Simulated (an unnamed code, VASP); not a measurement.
# TiSi7O16 (amorphous 88SiO2-12TiO2 (mol %)): VASP beside the unnamed code, part 2 of 2

One calculation is typed for both programs; each brings its own data sets. How far apart do they land? Of the first pair: The structure shown is the start of the unnamed-code relaxation below; VASP solves that cell, so the two are compared at the walk's first step.

VASP 6.6.1 and the unnamed code.

So far: Starting point; the unnamed code: relaxation, PBE; VASP: single point, PBE, start cell, pair 1.

### Step 4. Differences

Known differences besides the potentials themselves: the cutoff is 420 eV in the unnamed code and 520 eV in VASP (PREC = Accurate, projectors in real space). Total energies have different zeros and are not compared.

Forces on 10 of the 96 atoms, those with the largest forces and the largest differences (eV/Å; atoms numbered as in POSCAR):

```
atom         unnamed x, y, z            VASP x, y, z
 Si3  -2.674, -1.450, -1.506  -2.631, -1.422, -1.473
 Si9   -0.163, -1.998, 1.679   -0.163, -1.978, 1.677
Si13     1.693, 1.581, 0.714     1.694, 1.549, 0.745
Si15    2.227, 0.551, -1.198    2.208, 0.543, -1.193
Si17    1.946, -1.410, 0.372    1.913, -1.408, 0.379
Si26     0.557, 1.948, 2.782     0.569, 1.904, 2.749
Si28    0.612, -1.006, 0.661    0.613, -1.096, 0.553
 O36   -0.743, 0.762, -0.942   -0.690, 0.807, -0.916
 O63   -2.059, -1.345, 0.055   -2.097, -1.349, 0.048
 O74     0.061, 1.637, 1.559     0.081, 1.734, 1.684
```

The forces differ by 22 meV/Å r.m.s., which is 2.6 % of the r.m.s. force of 0.857 eV/Å (both taken over all components).

### Step 5. The unnamed code: relaxation, PBE

This run makes the geometry at which the two programs are then compared. The cell compared in this pair holds 1343.75 Å³, against 1419.24 Å³ for the pair before.

The structure compared here is the end of the unnamed-code relaxation.

This is the run of step 2 again, met here at its other cell.

### Step 6. VASP: single point, PBE, relaxed cell, pair 2

The same cell, functional, mesh and smearing now go to VASP, with its own data sets.

INCAR

```
SYSTEM = TiSi7O16
PREC = Accurate
ENCUT = 600
EDIFF = 1E-06
NELM = 120
ISMEAR = -1
SIGMA = 0.025
LREAL = Auto
ALGO = Normal
GGA = PE
NBANDS = 344
LASPH = .TRUE.
LORBIT = 11
LWAVE = .FALSE.
LCHARG = .FALSE.
ISIF = 2
GGA_COMPAT = .FALSE.
EFERMI = MIDGAP
NCORE = 2
```

POSCAR

```
TiSi7O16
1.0
   11.3495510000      0.0609950000      0.2022690000
    0.0609950000     10.6636880000     -0.3347150000
    0.2022690000     -0.3347150000     11.1173450000
Si Ti O
28 4 64
Direct
    0.3032100000      0.7682300000      0.4199500000
    0.0573600000      0.4081800000      0.0738300000
    0.1921200000      0.8517500000      0.1795200000
    0.9284100000      0.8300500000      0.1943400000
    0.1616000000      0.1285300000      0.6443800000
    0.0632400000      0.7650400000      0.5559300000
    0.7341300000      0.9319200000      0.0706100000
    0.8316100000      0.6258700000      0.6071100000
    0.1686400000      0.3855500000      0.5437200000
    0.3744800000      0.2634600000      0.9137600000
    0.5054600000      0.5638200000      0.3605100000
    0.9884600000      0.2533800000      0.8422100000
    0.4588600000      0.1825900000      0.3222700000
    0.8164700000      0.1876700000      0.4000600000
    0.6250500000      0.9800100000      0.3333400000
    0.7328000000      0.7130800000      0.3697500000
    0.9063800000      0.3594100000      0.6014200000
    0.3828000000      0.9514800000      0.6206600000
    0.3103300000      0.4800500000      0.7444400000
    0.7317700000      0.1691200000      0.9154900000
    0.7779700000      0.9789300000      0.7153300000
    0.5057500000      0.3683700000      0.5469000000
    0.9560500000      0.0020300000      0.4937400000
    0.3933700000      0.7560000000      0.8181600000
    0.5585500000      0.1627200000      0.7026100000
    0.0642800000      0.6756200000      0.0171600000
    0.2646100000      0.9900400000      0.9733400000
    0.8189400000      0.4404700000      0.2463900000
    0.5724500000      0.3464800000      0.1142900000
    0.6765100000      0.7551900000      0.8338100000
[... 60 atom lines left out ...]
    0.2323100000      0.4195300000      0.4150600000
    0.4004300000      0.8241100000      0.6909100000
    0.0952500000      0.8473800000      0.6801300000
    0.8374500000      0.2394600000      0.5410900000
    0.6943500000      0.1199000000      0.7636800000
    0.3181400000      0.6239800000      0.8071700000
```

KPOINTS

```
Automatic mesh
0
Gamma
1 1 1
0 0 0
```

PAW data sets: Si, Ti_sv and O (PBE family, release 64).

Run with:

```console
$ mpirun -np 8 vasp_gam
```

Numbers of over 12 decimals in the logs are rounded to 6 here.

The program printed:

```text
[... set-up lines as in an earlier step ...]
 entering main loop
       N       E                     dE             d eps       ncg     rms          rms(c)
DAV:   1     0.641560110398E+04    0.64156E+04   -0.34248E+05   696   0.179E+03
DAV:   2    -0.111656779850E+03   -0.65273E+04   -0.62131E+04   848   0.438E+02
DAV:   3    -0.844937994771E+03   -0.73328E+03   -0.72596E+03   800   0.165E+02
DAV:   4    -0.881799490432E+03   -0.36861E+02   -0.36710E+02   976   0.369E+01
[...]
DAV:  18    -0.761041969002E+03    0.48942E-05   -0.38723E-05   896   0.193E-02    0.100E-02
DAV:  19    -0.761041966845E+03    0.21565E-05   -0.53833E-06   760   0.768E-03    0.708E-03
DAV:  20    -0.761041965887E+03    0.95849E-06   -0.19072E-06   552   0.429E-03
   1 F= -.76104197E+03 E0= -.76104197E+03  d E =0.000000E+00
```

From OUTCAR (step 6):

```text
  Total       -0.4235903     -0.3482666     -0.5432826      0.0493912     -0.1593819      0.3567350
  in kB       -0.5050531     -0.4152434     -0.6477640      0.0588899     -0.1900334      0.4253405
  external PRESSURE =      -0.5226868 kB  Pullay stress =       0.0000000 kB

  FREE ENERGIE OF THE ION-ELECTRON SYSTEM (eV)
  ---------------------------------------------------
  free  energy   TOTEN  =      -761.0419658866 eV

  energy  without entropy=     -761.0419658866  energy(sigma->0) =     -761.04196589

[... 1 part as in an earlier step ...]

[... 2 further parts left out ...]
[key lines of the parts left out:]
E-fermi :   2.7866
```

The run ends at a pressure of -0.05 GPa, with forces up to 0.098 eV/Å.

### Step 7. Side by side

What differs besides the data sets and the points named for the pairs above, as far as they apply: the cutoff is 420 eV in the unnamed code and 600 eV in VASP (PREC = Accurate, projectors in real space). Total energies have different zeros and are not compared.

The two programs side by side:

```
              quantity  unnamed  VASP  difference
        pressure (GPa)   -0.01  -0.05       +0.05
gap on the k mesh (eV)   2.647  2.618      +0.029
```

Forces on 7 of the 96 atoms, those with the largest forces and the largest differences (eV/Å; atoms numbered as in POSCAR):

```
atom         unnamed x, y, z           VASP x, y, z
 Si3    0.002, 0.001, -0.004    0.059, 0.025, 0.044
Si21   -0.009, 0.006, -0.004  -0.028, 0.058, -0.026
Si26    0.002, 0.006, -0.005  0.021, -0.027, -0.057
Si28  -0.006, -0.013, -0.007  0.026, -0.062, -0.031
Ti29    0.008, -0.005, 0.003  -0.039, 0.074, -0.051
Ti31  -0.016, -0.010, -0.006   0.000, 0.054, -0.052
 O74    -0.003, 0.013, 0.005   -0.011, 0.070, 0.037
```

The forces differ by 22 meV/Å r.m.s., where the r.m.s. force is 0.005 eV/Å in the unnamed code and 0.022 eV/Å in VASP: the atoms lie near their places of rest in the unnamed code, so a percentage would say little (all taken over all components). A gap on the mesh is an upper bound, since the band edges may lie between its points.

### Step 8. Results

| Property | Result |
| --- | --- |
| r.m.s. force difference (single point, PBE, start cell, pair 1) | 2.6 % of the r.m.s. force |
| r.m.s. force difference (single point, PBE, relaxed cell, pair 2) | 22 meV/Å |

The r.m.s. force difference is 22 meV/Å (single point, PBE, relaxed cell, pair 2), beyond the 12 meV/Å picked in this series as the mark of a large difference. What causes the difference of the single point, PBE, relaxed cell, pair 2 pair stays open here. Such differences can come from data sets, numerical settings and the points named under the comparisons, not from the functional's error against experiment.

[Lines on the potential files, build, host, timing and source positions are cut from VASP's logs without a mark.]

[Logs are printed without paths, hosts, clocks, repeated set-up lines and the standing remarks that a program may print on its own settings, such as how far it seeks lower states.]

[Hosts, paths, dates, database ids (printed as entryN), source tags and the programs' standing remarks are cut or masked in the printed files.]

[VASP runs that did not converge can be left out without a line of their own.]
